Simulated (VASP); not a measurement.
All values below come from LDA (Ceperley-Alder, Perdew-Zunger) with spin-orbit coupling, VASP's LDA PAW potentials (set 64) (plane waves; VASP 6.6.1).

A VASP calculation is set up with these files.

### KPOINTS
```
Regular mesh
0
gamma
  7 7 7
```

### POSCAR
```
Rb(PRu)2
1
   -2.0158100000     2.0158100000     6.6059150000
    2.0158100000    -2.0158100000     6.6059150000
    2.0158100000     2.0158100000    -6.6059150000
Rb P Ru
1 2 2
Direct
  0.0000000000   0.0000000000   0.0000000000
  0.3334900000   0.3334900000   0.0000000000
  0.6665100000   0.6665100000   0.0000000000
  0.7500000000   0.2500000000   0.5000000000
  0.2500000000   0.7500000000   0.5000000000
```

INCAR:
```
SYSTEM = Rb(PRu)2
PREC = Accurate; ENCUT = 300; LREAL = F
LASPH = T
EDIFF = 1E-6; NELM = 100; ALGO = Normal
LMAXMIX = 4
ISMEAR = -1; SIGMA = 0.1
GGA_COMPAT = F
MAGMOM = 15*0.0; LSORBIT = T; LNONCOLLINEAR = T
ISIF = 2
LWAVE = F; LCHARG = F; LORBIT = 11
```

POTCAR, in this order: Rb_sv P Ru_pv (LDA.64 set). Program: vasp_ncl.

What VASP printed:

**OSZICAR**
```
       N       E                     dE             d eps       ncg     rms          rms(c)
DAV:   1     0.293767209700E+03    0.29377E+03   -0.19880E+04  5480   0.106E+03
DAV:   2    -0.220522807285E+02   -0.31582E+03   -0.30505E+03  5336   0.328E+02
DAV:   3    -0.392047339282E+02   -0.17152E+02   -0.16857E+02  5976   0.718E+01
DAV:   4    -0.396227593131E+02   -0.41803E+00   -0.41695E+00  5920   0.100E+01
DAV:   5    -0.396384982026E+02   -0.15739E-01   -0.15737E-01  6136   0.167E+00    0.233E+01
DAV:   6    -0.384462961611E+02    0.11922E+01   -0.77384E+00  4904   0.189E+01    0.753E+00
DAV:   7    -0.381183962396E+02    0.32790E+00   -0.26365E+00  4968   0.117E+01    0.677E+00
DAV:   8    -0.379706449587E+02    0.14775E+00   -0.47550E-01  5208   0.505E+00    0.139E+00
DAV:   9    -0.379672350444E+02    0.34099E-02   -0.91515E-02  5408   0.154E+00    0.706E-01
DAV:  10    -0.379652984866E+02    0.19366E-02   -0.50158E-03  5512   0.363E-01    0.288E-01
DAV:  11    -0.379649260281E+02    0.37246E-03   -0.16704E-03  5200   0.202E-01    0.114E-01
DAV:  12    -0.379649227892E+02    0.32389E-05   -0.68968E-05  5328   0.446E-02    0.404E-02
DAV:  13    -0.379649267871E+02   -0.39979E-05   -0.23676E-05  4944   0.248E-02    0.177E-02
DAV:  14    -0.379649265670E+02    0.22007E-06   -0.23712E-06  4328   0.841E-03
   1 F= -.37964927E+02 E0= -.37925783E+02  d E =-.782880E-01  mag=    -0.0000     0.0000    -0.0000
```

OUTCAR:
```
------------------------ aborting loop because EDIFF is reached ----------------------------------------
  FORCE on cell =-STRESS in cart. coord.  units (eV):
  Direction    XX          YY          ZZ          XY          YZ          ZX
  --------------------------------------------------------------------------------------
  Total       -3.0721318     -3.0721318     -2.2734013      0.0000000      0.0000000      0.0000000
  in kB      -45.8414415    -45.8414415    -33.9230210      0.0000000      0.0000000      0.0000000
  external PRESSURE =     -41.8686347 kB  Pullay stress =       0.0000000 kB
  volume of cell :      107.37
      direct lattice vectors                 reciprocal lattice vectors
    -2.015810000  2.015810000  6.605915000     0.000000000  0.248039250  0.075689742
     2.015810000 -2.015810000  6.605915000     0.248039250  0.000000000  0.075689742
     2.015810000  2.015810000 -6.605915000     0.248039250  0.248039250  0.000000000
 POSITION                                       TOTAL-FORCE (eV/Angst)
 -----------------------------------------------------------------------------------
      0.00000      0.00000      0.00000        -0.000000     -0.000000     -0.000000
      0.00000      0.00000      4.40601         0.000000      0.000000     -0.147738
      0.00000      0.00000      8.80582         0.000000      0.000000      0.147738
      0.00000      2.01581      3.30296        -0.000000     -0.000000     -0.000000
      2.01581      0.00000      3.30296        -0.000000     -0.000000     -0.000000
 -----------------------------------------------------------------------------------
    total drift:                                0.000000     -0.000000     -0.000000
  FREE ENERGIE OF THE ION-ELECTRON SYSTEM (eV)
  ---------------------------------------------------
  free  energy   TOTEN  =       -37.9649265670 eV

  energy  without entropy=      -37.8866386160  energy(sigma->0) =      -37.92578259

 total charge

# of ion       s       p       d       tot
------------------------------------------
    1        1.940   5.335   0.036   7.311
    2        1.041   1.458   0.000   2.499
    3        1.041   1.458   0.000   2.499
    4        0.350   6.279   6.231  12.860
    5        0.350   6.279   6.231  12.860
--------------------------------------------------
tot          4.721  20.809  12.498  38.028

 magnetization (x)

# of ion       s       p       d       tot
------------------------------------------
    1        0.000   0.000   0.000   0.000
    2        0.000   0.000   0.000   0.000
    3        0.000   0.000   0.000   0.000
    4        0.000   0.000   0.000   0.000
    5        0.000   0.000   0.000   0.000
--------------------------------------------------
tot          0.000   0.000   0.000   0.000

 magnetization (y)

# of ion       s       p       d       tot
------------------------------------------
    1       -0.000  -0.000  -0.000  -0.000
    2       -0.000   0.000   0.000  -0.000
    3       -0.000   0.000   0.000  -0.000
    4       -0.000   0.000   0.000  -0.000
    5       -0.000   0.000   0.000   0.000
--------------------------------------------------
tot         -0.000   0.000   0.000   0.000

 magnetization (z)

# of ion       s       p       d       tot
------------------------------------------
    1        0.000   0.000   0.000   0.000
    2        0.000   0.000   0.000   0.000
    3        0.000   0.000   0.000   0.000
    4        0.000   0.000   0.000   0.000
    5        0.000   0.000   0.000   0.000
--------------------------------------------------
tot          0.000   0.000   0.000   0.000

 Ion:    1  E_soc:     -0.0568447

 Ion:    2  E_soc:     -0.0013598

 Ion:    3  E_soc:     -0.0013598

 Ion:    4  E_soc:     -0.2680166

 Ion:    5  E_soc:     -0.2680166
```
(Selected blocks of OUTCAR.)

At this cut-off the stress carries a Pulay error, which pulls relaxed volumes low.

The structure comes from a computed database's RbRu2P2 entry; how it stands against other phases isn't given here. The cell was not relaxed at this level. The k-mesh is coarse (spacing up to 0.31 per Å, 2π included), so the numbers may not be converged in it. The run is one of a series of settings (GGA_COMPAT = .FALSE., LNONCOLLINEAR = .TRUE., LSORBIT = .TRUE., MAGMOM = 0.0 0.0 0.0 0.0 0.0 0.0 0.0 0.0 0.0 0.0 0.0 0.0 0.0 0.0 0.0, program vasp_ncl against the base run), some of them coarse on purpose.
